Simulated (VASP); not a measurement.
Input:

```
CELL_PARAMETERS angstrom
      4.10587     0.00000     0.00000
      0.00000     4.06074     0.00000
      0.00000     0.00000     4.19958
ATOMIC_POSITIONS crystal
  Sc 0.00000 0.00000 0.00000
  Al 0.00000 0.50000 0.50000
  Al 0.50000 0.00000 0.50000
  Al 0.50603 0.50000 0.00000
```

All values below come from PBE GGA, VASP's PBE PAW potentials (set 64) (plane waves; VASP). Run with 400 eV cut-off, 7×7×7 Γ-centred mesh, first-order Methfessel-Paxton smearing of 0.10 eV, potentials Sc_sv Al.

Which forces act on the atoms, in eV/Å?

| atom | Fx | Fy | Fz |
|---|---|---|---|
| Sc1 | 0.114 | 0.000 | 0.000 |
| Al2 | 0.038 | 0.000 | 0.000 |
| Al3 | 0.004 | 0.000 | 0.000 |
| Al4 | -0.156 | 0.000 | 0.000 |

Give the stress tensor in GPa (positive for a compressed cell).

```
-0.34   0.00   0.00
 0.00   0.69   0.00
 0.00   0.00  -3.41
```
The pressure is its mean diagonal, -1.02 GPa.

The compound is Al3Sc in the L1_2 structure. The cell was not relaxed at this level, atoms are displaced from their ideal sites.
